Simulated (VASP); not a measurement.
A 63-atom supercell of CdTe (zinc blende) holds Te vacancy in charge state +1. It is relaxed twice, with the total moment held at 1 and at 3 μB. All values below come from PBE GGA, VASP's PBE PAW potentials (set 64) (plane waves; VASP). Settings: PREC = Normal, LREAL = Auto, ISYM = 0, NELECT = 569.0, EDIFF = 1E-5, 400 eV cut-off, 1×1×1 Γ-centred mesh, Gaussian smearing of 0.050 eV, potentials Cd Te.

The cell is charged, with a uniform compensating background. The supercell is sampled at Γ alone, which is coarse: total energies, pressure and levels can be off, energies of defects by several tenths of an eV.

Problem. Which spin state lies lower, and by how much?

Solution. The state with 1 μB lies lower, by 1.60 eV. Its unpaired electron isn't bound at the vacancy: the moment is spread evenly over the Cd atoms of the cell, about 0.01 μB on each, as for an electron in the conduction band. The state with 3 μB also takes an electron out of the filled valence band, so the difference is mostly the cost of an excitation across the gap, not of flipping a spin within the defect's own levels.

The cell is a supercell with a defect, built from CdTe (zinc blende).
